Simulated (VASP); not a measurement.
Calculation: PBE GGA, VASP's PBE PAW potentials (set 64) (plane waves; VASP).

A VASP calculation is set up with these files.

### KPOINTS
```
Automatic mesh
0
Gamma
9 9 9
0 0 0
```

**INCAR**
```
! general
SYSTEM =MgSe
PREC   =Accurate
ENCUT  =500
LREAL  =F
LASPH  =T

! electronic loop
EDIFF  =1E-6
NELM   =100
ALGO   =Normal
LMAXMIX=4

! smearing
ISMEAR =0
SIGMA  =0.05

! functional
GGA    =PE

! ions
IBRION =2
NSW    =40
ISIF   =3
EDIFFG =-0.02
PSTRESS=300

! output
LWAVE  =F
LCHARG =F
```

POSCAR:
```
MgSe
1
   -0.0000000000     2.5098871023     2.5098871023
    2.5098871023     0.0000000000     2.5098871023
    2.5098871023     2.5098871023     0.0000000000
Mg Se
1 1
Direct
  1.0000000000   1.0000000000   0.0000000000
  0.5000000000   0.5000000000   0.5000000000
```

POTCAR, in this order: Mg Se (PBE.64 set). Program: vasp_std.

The run wrote:

File OSZICAR:
```
       N       E                     dE             d eps       ncg     rms          rms(c)
DAV:   1     0.247598386370E+02    0.24760E+02   -0.38438E+03   584   0.816E+02
DAV:   2    -0.631203858625E+01   -0.31072E+02   -0.29181E+02   784   0.106E+02
DAV:   3    -0.698745454746E+01   -0.67542E+00   -0.67542E+00   704   0.224E+01
DAV:   4    -0.698887416895E+01   -0.14196E-02   -0.14196E-02   856   0.114E+00
DAV:   5    -0.698887591064E+01   -0.17417E-05   -0.17419E-05   744   0.288E-02    0.364E+00
DAV:   6    -0.678715147192E+01    0.20172E+00   -0.34873E-01   592   0.309E+00    0.245E+00
DAV:   7    -0.674720610583E+01    0.39945E-01   -0.20438E-01   680   0.248E+00    0.107E+00
DAV:   8    -0.674733933115E+01   -0.13323E-03   -0.57881E-03   656   0.583E-01    0.192E-01
DAV:   9    -0.674733106072E+01    0.82704E-05   -0.65095E-05   848   0.730E-02    0.101E-01
DAV:  10    -0.674734338253E+01   -0.12322E-04   -0.47742E-05   704   0.474E-02    0.342E-02
DAV:  11    -0.674734044040E+01    0.29421E-05   -0.13047E-05   648   0.189E-02    0.802E-03
DAV:  12    -0.674734063867E+01   -0.19827E-06   -0.84458E-07   408   0.593E-03
   1 F= -.82622929E+00 E0= -.82622929E+00  d E =-.826229E+00
```

### OUTCAR
```
------------------------ aborting loop because EDIFF is reached ----------------------------------------
  FORCE on cell =-STRESS in cart. coord.  units (eV):
  Direction    XX          YY          ZZ          XY          YZ          ZX
  --------------------------------------------------------------------------------------
  Total        5.9179163      5.9179163      5.9179163      0.0000000     -0.0000000      0.0000000
  in kB      299.8381205    299.8381205    299.8381205      0.0000000     -0.0000000      0.0000000
  external PRESSURE =      -0.1618795 kB  Pullay stress =     300.0000000 kB
  volume of cell :       31.62
      direct lattice vectors                 reciprocal lattice vectors
     0.000000000  2.509887102  2.509887102    -0.199212148  0.199212148  0.199212148
     2.509887102  0.000000000  2.509887102     0.199212148 -0.199212148  0.199212148
     2.509887102  2.509887102  0.000000000     0.199212148  0.199212148 -0.199212148
 POSITION                                       TOTAL-FORCE (eV/Angst)
 -----------------------------------------------------------------------------------
      0.00000      0.00000      0.00000         0.000000     -0.000000     -0.000000
      2.50989      2.50989      2.50989        -0.000000      0.000000      0.000000
 -----------------------------------------------------------------------------------
    total drift:                                0.000000      0.000000      0.000000
  FREE ENERGIE OF THE ION-ELECTRON SYSTEM (eV)
  ---------------------------------------------------
  free  energy   TOTEN  =        -6.7473406387 eV

  energy  without entropy=       -6.7473406387  energy(sigma->0) =       -6.74734064
  enthalpy is  TOTEN    =        -0.8262292862 eV   P V=        5.9211113525

 reached required accuracy - stopping structural energy minimisation
```
(Selected blocks of OUTCAR.)

The compound is MgSe in the rock salt structure. It was relaxed first under an external pressure of 30 GPa.
